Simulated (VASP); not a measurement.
Data:

```xyz
2
Lattice="0.0000 3.2781 3.2781 3.2781 0.0000 3.2781 3.2781 3.2781 0.0000" Properties=species:S:1:pos:R:3 pbc="T T T"
K      0.0000     0.0000     0.0000
Br     3.2781     3.2781     3.2781
```

Computed with PBEsol GGA, VASP's PBE PAW potentials (set 64) (plane waves; VASP 6.6.1). Run with 480 eV cut-off, 8×8×8 Γ-centred mesh, Gaussian smearing of 0.050 eV, potentials K_sv Br.

Each row applies one change to this cell, which was relaxed at other settings and keeps the small stress of the first row; at a fixed cut-off the stress holds a Pulay part, so it need not integrate to ΔE exactly. Stress is in GPa, positive when the cell is compressed; gaps are those on the k-mesh, and 0.00 means metallic.

```
change                      ΔE (meV/atom)   σxx   σyy   σzz  largest shear component, with its sign (GPa)  gap (eV)
--------------------------  -------------  ----  ----  ----  --------------------------------------------  --------
none                                  0.0  0.00  0.00  0.00                                          0.00      4.33
shear strain γ_xy = +0.5 %            0.0  0.00  0.00  0.00                                         -0.02      4.32
shear strain γ_xy = -0.5 %            0.0  0.00  0.00  0.00                                          0.02      4.32
shear strain γ_xy = +1.0 %            0.1  0.00  0.00  0.00                                         -0.05      4.32
shear strain γ_xy = -1.0 %            0.1  0.00  0.00  0.00                                          0.05      4.32
shear strain γ_xy = +1.5 %            0.1  0.00  0.00  0.00                                         -0.07      4.31
shear strain γ_xy = -1.5 %            0.1  0.00  0.00  0.00                                          0.07      4.31
shear strain γ_xy = +2.0 %            0.2  0.00  0.00  0.00                                         -0.10      4.30
shear strain γ_xy = -2.0 %            0.2  0.00  0.00  0.00                                          0.10      4.30
shear strain γ_xy = +2.5 %            0.3  0.00  0.00  0.00                                         -0.12      4.30
shear strain γ_xy = -2.5 %            0.3  0.00  0.00  0.00                                          0.12      4.30
shear strain γ_xy = +3.0 %            0.5  0.00  0.00  0.00                                         -0.15      4.29
shear strain γ_xy = -3.0 %            0.5  0.00  0.00  0.00                                          0.15      4.29
```

Failed runs are left out, and for metals the shear rows, which the mesh's noise covers.

The compound is KBr in the rock salt structure.
